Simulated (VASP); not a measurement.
# AlCl2 with PBE + D3: from relaxation to properties, part 3 of 3

What structure does AlCl2 take at this level, and what are its properties? The cell is generated by rule, not measured, and may not be a known phase. Left out of this account: 2 further runs (elastic: elastic constants of a metal on too coarse a mesh; relaxation: a spoilt try).

VASP 6.6.1; PBE with D3; plane waves and PAW (Al, Cl); invented cell.

Still holding for the runs below: This run has no spin polarisation. Its electron count is odd, so without a moment it is a metal by construction. The k-mesh is coarse for a metal.

So far. Step 3 (Second relaxation): It ends with a largest force of 0.004 eV/Å and a pressure of 0.04 GPa. Step 4 (Single point with fields (PBE + D3)): In this run the pressure is 0.03 GPa, small enough to go on. The relaxed cell has a = 4.723, c = 3.429 Å (conventional setting).

## (5) Bands along the symmetry lines (PBE + D3)

The mesh alone shows little of the dispersion and can miss band extrema, so KPOINTS_OPT adds a path through the symmetry points after the self-consistent cycle.

Input file INCAR:

```
SYSTEM = AlCl2
PREC = Accurate
ENCUT = 400
EDIFF = 1E-06
NELM = 100
ISMEAR = 0
SIGMA = 0.05
LREAL = .FALSE.
ALGO = Normal
GGA = PE
IVDW = 11
LORBIT = 11
LWAVE = .FALSE.
LCHARG = .FALSE.
```

Input file POSCAR:

```
AlCl2
1.0
    4.7229970768      0.0000000000      0.0000000000
    0.0000000000      4.7229970768      0.0000000000
    0.0000000000      0.0000000000      3.4293877446
Al Cl
1 2
Direct
    0.0000000000      0.0000000000      0.4195541883
    0.5000000000      0.0000000000      0.4127577409
    0.0000000000      0.5000000000      0.4127577409
```

Input file KPOINTS:

```
Automatic mesh
0
Gamma
4 4 6
0 0 0
```

Input file KPOINTS_OPT:

```
Line mode
16
Line-mode
Reciprocal
  0.00000000   0.00000000   0.00000000 GAMMA
  0.00000000   0.50000000   0.00000000 X

  0.00000000   0.50000000   0.00000000 X
  0.50000000   0.50000000   0.00000000 M

  0.50000000   0.50000000   0.00000000 M
  0.00000000   0.00000000   0.00000000 GAMMA

  0.00000000   0.00000000   0.00000000 GAMMA
  0.00000000   0.00000000   0.50000000 Z

  0.00000000   0.00000000   0.50000000 Z
  0.00000000   0.50000000   0.50000000 R

  0.00000000   0.50000000   0.50000000 R
  0.50000000   0.50000000   0.50000000 A

  0.50000000   0.50000000   0.50000000 A
  0.00000000   0.00000000   0.50000000 Z

  0.00000000   0.50000000   0.00000000 X
  0.00000000   0.50000000   0.50000000 R

  0.50000000   0.50000000   0.00000000 M
  0.50000000   0.50000000   0.50000000 A
```

Potentials, in the order of the species: Al and Cl (PBE family, release 64).

The run is started by

```
$ mpirun -np 1 vasp_std
```

The log of the run:

```text
[... set-up lines as in an earlier step ...]
 entering main loop
       N       E                     dE             d eps       ncg     rms          rms(c)
[... 13 cycles as in an earlier step ...]
   1 F= -.10052159E+02 E0= -.10051017E+02  d E =-.228340E-02
 Start KPOINTS_OPT (optional k-point list driver)
k-point batch [1-24\144]
       N       E                     dE             ncg
DAV:   1     0.555947376633E+03   -0.37147E+04      576
DAV:   2    -0.153284011046E+04   -0.20888E+04      816
DAV:   3    -0.169018990761E+04   -0.15735E+03      716
DAV:   4    -0.169273596328E+04   -0.25461E+01      776
DAV:   5    -0.169279682198E+04   -0.60859E-01      736
DAV:   6    -0.169279938595E+04   -0.25640E-02      816
DAV:   7    -0.169279947645E+04   -0.90490E-04      724
DAV:   8    -0.169279948067E+04   -0.42250E-05      640
DAV:   9    -0.169279948092E+04   -0.24671E-06      556
[...]
k-point batch [121-144\144]
       N       E                     dE             ncg
DAV:   1     0.370566086610E+03   -0.10671E+05      576
DAV:   2    -0.157418255858E+04   -0.19447E+04      900
DAV:   3    -0.173173251951E+04   -0.15755E+03      688
DAV:   4    -0.173421270422E+04   -0.24802E+01      708
DAV:   5    -0.173427616607E+04   -0.63462E-01      728
DAV:   6    -0.173427838188E+04   -0.22158E-02      732
DAV:   7    -0.173427845575E+04   -0.73870E-04      748
DAV:   8    -0.173427845896E+04   -0.32098E-05      528
DAV:   9    -0.173427845928E+04   -0.31666E-06      408
```

Elapsed: 87 s, on 1 MPI rank of AMD EPYC 7R43, shared host; peak memory 0.14 GiB.

Parts of OUTCAR (step 5):

```text
   NELECT =      17.0000    total number of electrons

 E-fermi :   2.7103

 Edisp (eV)   -0.37820

[... 20 parts as in an earlier step ...]

[... 2 further parts left out ...]
```

Electronic bands along the path, in eV, zero at the Fermi level; # counts the bands kept:

| point | #4 | #5 | #6 | #7 | #8 |
| --- | --- | --- | --- | --- | --- |
| Γ | -2.94 | -2.94 | -2.92 | -2.21 | 4.49 |
| 0.47 of the way | -3.24 | -2.92 | -2.31 | -1.49 | 4.98 |
| X | -3.63 | -2.64 | -2.58 | 0.13 | 4.32 |
| 0.47 of the way | -2.67 | -2.61 | -2.57 | 0.55 | 3.84 |
| M | -2.56 | -2.56 | -2.08 | 1.78 | 3.29 |
| 0.53 of the way | -2.83 | -2.68 | -2.37 | -0.88 | 5.38 |
| Γ | -2.94 | -2.94 | -2.92 | -2.21 | 4.49 |
| 0.53 of the way | -3.19 | -2.81 | -2.81 | -1.88 | 3.59 |
| Z | -3.87 | -2.69 | -2.69 | -0.86 | 1.75 |
| 0.47 of the way | -4.06 | -3.08 | -2.96 | 0.34 | 1.05 |
| R | -4.55 | -3.37 | -3.30 | 0.51 | 2.29 |
| 0.53 of the way | -4.49 | -4.25 | -2.30 | -0.38 | 2.94 |
| A | -4.50 | -3.92 | -1.90 | -0.97 | 4.37 |
| 0.53 of the way | -4.17 | -3.79 | -2.45 | 0.36 | 1.06 |
| Z | -3.87 | -2.69 | -2.69 | -0.86 | 1.75 |
| jump to X | -3.63 | -2.64 | -2.58 | 0.13 | 4.32 |
| 0.53 of the way | -3.82 | -3.49 | -3.45 | 0.42 | 3.37 |
| R | -4.55 | -3.37 | -3.30 | 0.51 | 2.29 |
| jump to M | -2.56 | -2.56 | -2.08 | 1.78 | 3.29 |
| 0.47 of the way | -3.53 | -3.53 | -2.00 | 0.46 | 3.75 |
| A | -4.50 | -3.92 | -1.90 | -0.97 | 4.37 |

Of the projections kept (Al, Cl), the largest for each band there; the rest of the weight can lie on other orbitals:

| point | #4 | #5 | #6 | #7 | #8 |
| --- | --- | --- | --- | --- | --- |
| Γ | Cl 0.99 | Cl 0.99 | Al 0.72 | Cl 1.00 | Cl 0.52 |
| X | Cl 1.00 | Cl 0.99 | Cl 1.00 | Cl 0.68 | Al 0.68 |
| M | Cl 1.00 | Cl 1.00 | Cl 1.00 | Cl 0.72 | Al 0.69 |
| Γ | Cl 0.99 | Cl 0.99 | Al 0.72 | Cl 1.00 | Cl 0.52 |
| Z | Cl 1.00 | Cl 1.00 | Cl 1.00 | Al 0.82 | Cl 0.52 |
| R | Cl 1.00 | Cl 0.99 | Cl 1.00 | Al 0.51 | Al 0.52 |

The electronic bands as a text plot (rows in eV, shown from -8.0 to 5.4 only):

```
    5.1 |  **         **
    4.5 |**  **      *  *****                      ***          *
    4.0 |      **   *        *             **                ***
    3.4 |        ***          *           *           *   ***
    2.9 |                               **   *         *
    2.3 |                      *      **                **
    1.8 |         **            ***  *        *   *       **
    1.2 |        *  *              **          * *          *
    0.6 |       *                   ***        **     ****
    0.1 |    ***     *             *   **     * *  ***       *
   -0.5 |   *         *           *      *   *   *            **
   -1.0 |              *        **        ***     *             *
   -1.6 |  *                  **
   -2.1 |****    **** ****** *           ******           *******
   -2.7 |* *************************   **      ******     **
   -3.3 |**** **         *** **    ****         **   *****  *
   -3.8 |   ***        **   *  *****   **  **  ********    ******
   -4.4 |      ****** *      *      ************       ****    **
   -4.9 |       ******        *      ****    ***        *******
   -5.5 |      *      **       ****** **        ***      *
   -6.0 |  ****         **   *********           ********
   -6.6 |***             ****        ***        *     ****
   -7.2 |   ***        **               *     **   ***
   -7.7 |      *      *                  ** **
         Γ    X    M      Γ      Z    R    A     Z|X    R|M     A
```

There is no gap at this level.

Of the bands kept, 1 crosses the Fermi level on this path.

## (6) Total and projected DOS (PBE + D3)

Here the states are counted by energy and projected on the atoms. The mesh is finer than in the run before.

Changes to INCAR since step 5:

```diff
@@ -5,3 +5,3 @@
 NELM = 100
-ISMEAR = 0
+ISMEAR = -5
 SIGMA = 0.05
@@ -14 +14,2 @@
 LCHARG = .FALSE.
+NEDOS = 2001
```

POSCAR is that of step 5.

Input file KPOINTS:

```
Automatic mesh
0
Gamma
6 6 8
0 0 0
```

The run is started by

```
$ mpirun -np 1 vasp_std
```

The log of the run:

```text
[... set-up lines as in an earlier step ...]
 entering main loop
       N       E                     dE             d eps       ncg     rms          rms(c)
DAV:   1     0.866662298935E+02    0.86666E+02   -0.59673E+03  1200   0.926E+02
DAV:   2    -0.276262699565E+01   -0.89429E+02   -0.83698E+02  1664   0.183E+02
DAV:   3    -0.993995050466E+01   -0.71773E+01   -0.71243E+01  1520   0.621E+01
DAV:   4    -0.100463274286E+02   -0.10638E+00   -0.10635E+00  1504   0.904E+00
DAV:   5    -0.100489987731E+02   -0.26713E-02   -0.26710E-02  1532   0.142E+00    0.831E+00
DAV:   6    -0.969566876705E+01    0.35333E+00   -0.62710E-01  1384   0.492E+00    0.488E+00
DAV:   7    -0.965827758794E+01    0.37391E-01   -0.20173E-01  1436   0.274E+00    0.143E+00
DAV:   8    -0.965632301419E+01    0.19546E-02   -0.22444E-02  1444   0.103E+00    0.159E-01
DAV:   9    -0.965629928540E+01    0.23729E-04   -0.17426E-03  1484   0.301E-01    0.743E-02
DAV:  10    -0.965631105733E+01   -0.11772E-04   -0.10665E-04  1504   0.806E-02    0.232E-02
DAV:  11    -0.965633201352E+01   -0.20956E-04   -0.33506E-05  1436   0.455E-02    0.105E-02
DAV:  12    -0.965633275819E+01   -0.74467E-06   -0.31685E-06  1448   0.131E-02
   1 F= -.10034530E+02 E0= -.10034530E+02  d E =0.000000E+00
 -----------------------------------------------------------------------------
|                                                                             |
|           W    W    AA    RRRRR   N    N  II  N    N   GGGG   !!!           |
|           W    W   A  A   R    R  NN   N  II  NN   N  G    G  !!!           |
|           W    W  A    A  R    R  N N  N  II  N N  N  G       !!!           |
|           W WW W  AAAAAA  RRRRR   N  N N  II  N  N N  G  GGG   !            |
|           WW  WW  A    A  R   R   N   NN  II  N   NN  G    G                |
|           W    W  A    A  R    R  N    N  II  N    N   GGGG   !!!           |
|                                                                             |
|     Tetrahedron method does not include variations of the Fermi             |
|     occupations, so forces and stress will be inaccurate. We suggest        |
|     using a different smearing scheme ISMEAR = 1 or 2 for metals in         |
|     relaxations.                                                            |
|                                                                             |
 -----------------------------------------------------------------------------
```

Run time: 30 s. Hardware: 1 MPI rank; peak memory 0.14 GiB.

From OUTCAR (step 6):

```text
   k-points           NKPTS =     50   k-points in BZ     NKDIM =     50   number of bands    NBANDS=     12

   NELECT =      17.0000    total number of electrons

 E-fermi :   2.6799

 k-point     1 :       0.0000    0.0000    0.0000
  band No.  band energies     occupation
    ...
      5      -0.3195      2.00000
      6      -0.2255      2.00000
      7      -0.2255      2.00000
      8      -0.2069      2.00000
      9       0.5004      2.00000
     10       7.1959      0.00000
     11       8.3175      0.00000
     12       9.5599      0.00000

 Edisp (eV)   -0.37820

  Total      -0.02783    -0.02783     0.14850     0.00000     0.00000    -0.00000
  in kB      -0.58286    -0.58286     3.11028     0.00000     0.00000    -0.00000
  external pressure =        0.65 kB  Pullay stress =        0.00 kB

 POSITION                                       TOTAL-FORCE (eV/Angst)
 -----------------------------------------------------------------------------------
      0.00000      0.00000      1.43881        -0.000000     -0.000000     -0.003585
      2.36150      0.00000      1.41551        -0.000000      0.000000      0.001792
      0.00000      2.36150      1.41551         0.000000      0.000000      0.001792
 -----------------------------------------------------------------------------------
    total drift:                                0.000000      0.000000     -0.000733

  FREE ENERGIE OF THE ION-ELECTRON SYSTEM (eV)
  ---------------------------------------------------
  free  energy   TOTEN  =       -10.0345295028 eV

  energy  without entropy=      -10.0345295028  energy(sigma->0) =      -10.03452950

[... 6 parts as in an earlier step ...]

[... 10 further parts left out ...]
```

With tetrahedra the forces and stress of a metal are not exact derivatives of the energy.

Numbers from this step:

* SCF cycles: 12
* irreducible k-points: 50
* free energy (TOTEN): -10.03 eV
* Fermi energy: 2.680 eV
* pressure: 0.06482 GPa
* DOS at the Fermi level: 1.546 states/eV/cell

The density of states has structure finer than the step of the table below, so its rows give means over 0.5 eV, whole bins alone (the curve runs from -12.0 to 4.74 eV). Peaks (eV: height): total -6.98: 1.27, -4.30: 3.93, -2.79: 4.65, 0.29: 2.04; Cl p -4.30: 2.24, -2.79: 3.15; Al p -5.78: 0.0913, 0.29: 0.172, 3.70: 0.152, 4.70: 0.202.

States under -12.0 eV and over 4.7 eV are left out. Table of density of states by energy, zero at the Fermi level; means over each step; values in states/eV/cell:

| energy (eV) | total | Cl p | Al p |
| --- | --- | --- | --- |
| -9.0 | 0 | 0 | 0 |
| -8.5 | 0.202 | 0.0708 | 0.00109 |
| -8.0 | 0.639 | 0.239 | 0.00634 |
| -7.5 | 0.956 | 0.376 | 0.0151 |
| -7.0 | 1.22 | 0.506 | 0.0263 |
| -6.5 | 0.935 | 0.430 | 0.0338 |
| -6.0 | 1.21 | 0.639 | 0.0737 |
| -5.5 | 1.33 | 0.724 | 0.0696 |
| -5.0 | 1.70 | 0.903 | 0.0457 |
| -4.5 | 2.70 | 1.50 | 0.0278 |
| -4.0 | 3.21 | 1.86 | 0.0144 |
| -3.5 | 2.73 | 1.67 | 0.00907 |
| -3.0 | 3.79 | 2.49 | 0.0123 |
| -2.5 | 2.86 | 1.97 | 0.00402 |
| -2.0 | 0.541 | 0.352 | 0.00209 |
| -1.5 | 0.219 | 0.0479 | 0.00503 |
| -1.0 | 0.339 | 0.0634 | 0.0108 |
| -0.5 | 0.704 | 0.114 | 0.0434 |
| 0.0 | 1.53 | 0.274 | 0.118 |
| 0.5 | 0.950 | 0.185 | 0.0778 |
| 1.0 | 0.142 | 0.0308 | 0.00870 |
| 1.5 | 0.291 | 0.0413 | 0.0315 |
| 2.0 | 0.465 | 0.0602 | 0.0481 |
| 2.5 | 0.566 | 0.0685 | 0.0605 |
| 3.0 | 0.632 | 0.0605 | 0.0842 |
| 3.5 | 0.694 | 0.0411 | 0.121 |
| 4.0 | 0.736 | 0.0399 | 0.139 |

The finer mesh and the other smearing move the Fermi level by -0.03 eV from the 4×4×6 run, a small shift, which tests the Fermi level alone.

## (7) Electric field gradients (PBE + D3)

Field gradients probe how far the charge around each nucleus departs from cubic symmetry; LASPH keeps the non-spherical terms inside the spheres.

Input file INCAR:

```
SYSTEM = AlCl2
PREC = Accurate
ENCUT = 400
EDIFF = 1E-07
NELM = 100
ISMEAR = 0
SIGMA = 0.05
LREAL = .FALSE.
ALGO = Normal
GGA = PE
IVDW = 11
LORBIT = 11
LWAVE = .FALSE.
LCHARG = .FALSE.
LEFG = .TRUE.
LASPH = .TRUE.
```

POSCAR is that of step 6.

Input file KPOINTS:

```
Automatic mesh
0
Gamma
4 4 6
0 0 0
```

The run is started by

```
$ mpirun -np 1 vasp_std
```

The log of the run:

```text
[... set-up lines as in an earlier step ...]
 entering main loop
       N       E                     dE             d eps       ncg     rms          rms(c)
[... 1 cycle as in an earlier step ...]
DAV:   2    -0.272314610945E+01   -0.93815E+02   -0.89018E+02   848   0.188E+02
DAV:   3    -0.995662654383E+01   -0.72335E+01   -0.71866E+01   700   0.617E+01
[... 1 cycle as in an earlier step ...]
DAV:   5    -0.100631771728E+02   -0.25175E-02   -0.25170E-02   712   0.138E+00    0.818E+00
DAV:   6    -0.971611844203E+01    0.34706E+00   -0.61421E-01   656   0.486E+00    0.493E+00
DAV:   7    -0.967836593127E+01    0.37753E-01   -0.21288E-01   660   0.281E+00    0.143E+00
DAV:   8    -0.967649463799E+01    0.18713E-02   -0.22579E-02   728   0.103E+00    0.175E-01
DAV:   9    -0.967651030858E+01   -0.15671E-04   -0.16140E-03   688   0.294E-01    0.745E-02
DAV:  10    -0.967652642206E+01   -0.16113E-04   -0.86673E-05   732   0.739E-02    0.265E-02
DAV:  11    -0.967654947132E+01   -0.23049E-04   -0.36403E-05   656   0.470E-02    0.108E-02
DAV:  12    -0.967655056689E+01   -0.10956E-05   -0.31259E-06   744   0.128E-02    0.274E-03
DAV:  13    -0.967655041545E+01    0.15143E-06   -0.95516E-08   520   0.255E-03    0.166E-03
DAV:  14    -0.967655034321E+01    0.72247E-07   -0.67258E-08   456   0.182E-03
ion   1
     0.0000000     0.0000000    -0.0000000    -1.1676729    -0.0000000     0.0000000
     0.0000349     0.0000000    -0.0000000    -1.1676729    -0.0000000     0.0000000
     0.0000480     0.0000000    -0.0000000    -1.1676729    -0.0000000     0.0000000
     0.0000661     0.0000000    -0.0000000    -1.1676729    -0.0000000     0.0000000
     0.0000910     0.0000000    -0.0000000    -1.1676729    -0.0000000     0.0000000

     0.0000000     0.0000000    -0.0000000   -16.2342486    -0.0000000     0.0000000
     0.0000349     0.0000000    -0.0000000   -16.2342270    -0.0000000     0.0000000
     0.0000480     0.0000000    -0.0000000   -16.2342135    -0.0000000     0.0000000
     0.0000661     0.0000000    -0.0000000   -16.2341910    -0.0000000     0.0000000
     0.0000910     0.0000000    -0.0000000   -16.2341535    -0.0000000     0.0000000

ion   2
     0.0000000     0.0000000     0.0000000     3.1439081    -0.0000000    -9.6735518
     0.0000382     0.0000000     0.0000000     3.1439081    -0.0000000    -9.6735517
     0.0000526     0.0000000     0.0000000     3.1439081    -0.0000000    -9.6735516
     0.0000724     0.0000000     0.0000000     3.1439080    -0.0000000    -9.6735515
     0.0000997     0.0000000     0.0000000     3.1439079    -0.0000000    -9.6735513

     0.0000000     0.0000000     0.0000000    57.9061171    -0.0000000  -161.8198117
     0.0000382     0.0000000     0.0000000    57.9059052    -0.0000000  -161.8192244
     0.0000526     0.0000000     0.0000000    57.9057772    -0.0000000  -161.8188693
     0.0000724     0.0000000     0.0000000    57.9055646    -0.0000000  -161.8182800
     0.0000997     0.0000000     0.0000000    57.9052146    -0.0000000  -161.8173094

ion   3
     0.0000000    -0.0000000     0.0000000     3.1439081    -0.0000000     9.6735518
     0.0000382    -0.0000000     0.0000000     3.1439081    -0.0000000     9.6735517
     0.0000526    -0.0000000     0.0000000     3.1439081    -0.0000000     9.6735516
     0.0000724    -0.0000000     0.0000000     3.1439080    -0.0000000     9.6735515
     0.0000997    -0.0000000     0.0000000     3.1439079    -0.0000000     9.6735513

     0.0000000    -0.0000000     0.0000000    57.9061171    -0.0000000   161.8198117
     0.0000382    -0.0000000     0.0000000    57.9059052    -0.0000000   161.8192244
     0.0000526    -0.0000000     0.0000000    57.9057772    -0.0000000   161.8188693
     0.0000724    -0.0000000     0.0000000    57.9055646    -0.0000000   161.8182800
     0.0000997    -0.0000000     0.0000000    57.9052146    -0.0000000   161.8173094

   1 F= -.10054747E+02 E0= -.10053605E+02  d E =-.228514E-02
```

Wall time 26 s (1 MPI rank); peak memory 0.13 GiB.

OUTCAR, selected parts (step 7):

```text
   NELECT =      17.0000    total number of electrons

 E-fermi :   2.7121

 k-point     1 :       0.0000    0.0000    0.0000
  band No.  band energies     occupation
    ...
      5      -0.3210      2.00000
      6      -0.2281      2.00000
      7      -0.2281      2.00000
      8      -0.2074      2.00000
      9       0.4988      2.00000
     10       7.1962      0.00000
     11       8.3164      0.00000
     12       9.5599      0.00000

 Edisp (eV)   -0.37820

  Total       0.02024     0.02024     0.01808     0.00000     0.00000    -0.00000
  in kB       0.42387     0.42387     0.37867     0.00000     0.00000    -0.00000
  external pressure =        0.41 kB  Pullay stress =        0.00 kB

 POSITION                                       TOTAL-FORCE (eV/Angst)
 -----------------------------------------------------------------------------------
      0.00000      0.00000      1.43881         0.000000      0.000000     -0.003894
      2.36150      0.00000      1.41551         0.000000      0.000000      0.001947
      0.00000      2.36150      1.41551        -0.000000      0.000000      0.001947
 -----------------------------------------------------------------------------------
    total drift:                                0.000000      0.000000     -0.000733

  FREE ENERGIE OF THE ION-ELECTRON SYSTEM (eV)
  ---------------------------------------------------
  free  energy   TOTEN  =       -10.0547470879 eV

  energy  without entropy=      -10.0524619443  energy(sigma->0) =      -10.05360452

 Electric field gradients after diagonalization (V/A^2)
 (convention: |V_zz| > |V_xx| > |V_yy|)
----------------------------------------------------------------------
 ion       V_xx      V_yy      V_zz     asymmetry (V_yy - V_xx)/ V_zz
----------------------------------------------------------------------
   1     -10.119   -10.119    20.239       0.000
   2    -140.058   -73.226   213.284       0.313
   3    -140.058   -73.226   213.284       0.313
----------------------------------------------------------------------

[... 8 parts as in an earlier step ...]

[... 9 further parts left out ...]
```

Numbers from this step:

- SCF cycles: 14
- irreducible k-points: 24
- free energy (TOTEN): -10.05 eV
- Fermi energy: 2.712 eV
- pressure: 0.04088 GPa

Electric field gradients, by row:

| atom | Vxx (V/Å²) | Vyy (V/Å²) | Vzz (V/Å²) | asymmetry |
| --- | --- | --- | --- | --- |
| Al1 | -10.12 | -10.12 | 20.24 | 0 |
| Cl2 | -140.1 | -73.23 | 213.3 | 0.313 |
| Cl3 | -140.1 | -73.23 | 213.3 | 0.313 |

The largest gradient, 213.28 V/Å², sits on Cl2 and like sites; times the quadrupole moment of a nucleus that has one, it gives the coupling that NMR and NQR see.

## (8) Outcome

```
relaxed volume                            : 25.50 Å³/atom
relaxed conventional cell a, b, c         : 4.723, 4.723, 3.429 Å
space group after relaxing, within 0.02 Å : P4mm (No. 99)
band gap                                  : none, a metal
DOS at the Fermi level                    : 1.55 states/eV/cell
largest field gradient Vzz                : 213.28 V/Å² on Cl2
```

What this shows: With PBE + D3, AlCl2 relaxes to 25.50 Å³/atom in space group P4mm (held by the symmetry of the run) and comes out as a metal. Bands along the symmetry lines (PBE + D3): Of the bands kept, 1 crosses the Fermi level on this path. The k-sampling is coarse for a metal, so the Fermi level, pressures and the shape of the cell carry errors. With an odd electron count and no spin the cell is a metal by construction. No search among competing phases was made. All values are for a static lattice at zero temperature.

[Lines on the potential files, build, host, timing and source positions are cut from VASP's logs without a mark.]

[Logs are printed without paths, hosts, clocks, repeated set-up lines and the standing remarks that a program may print on its own settings, such as how far it seeks lower states.]

[Hosts, paths, dates, database ids (printed as entryN), source tags and the programs' standing remarks are cut or masked in the printed files.]

[A measured line is paired with the nearest computed mode of its activity, which favours agreement.]

[In band tables of VASP the shares of atoms and orbitals are scaled to a sum of 1 inside the atoms' spheres.]
